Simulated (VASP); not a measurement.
A 71-atom supercell of SiC (4h) holds Si vacancy in charge state -1. It is relaxed twice, with the total moment held at 1 and at 3 μB. Method: PBE GGA, VASP's PBE PAW potentials (set 64) (plane waves; VASP). Numerical set-up: PREC = Normal, LREAL = Auto, ISYM = 0, NELECT = 285.0, EDIFF = 1E-5, 400 eV cut-off, 1×1×1 Γ-centred mesh, Gaussian smearing of 0.050 eV, potentials Si C.

The cell is charged, with a uniform compensating background. The supercell is sampled at Γ alone, which is coarse: total energies, pressure and levels can be off, energies of defects by several tenths of an eV.

Task: Which spin state lies lower, and by how much?

Result: The state with 3 μB lies lower, by 0.12 eV.

The cell is a supercell with a defect, built from SiC (4h).
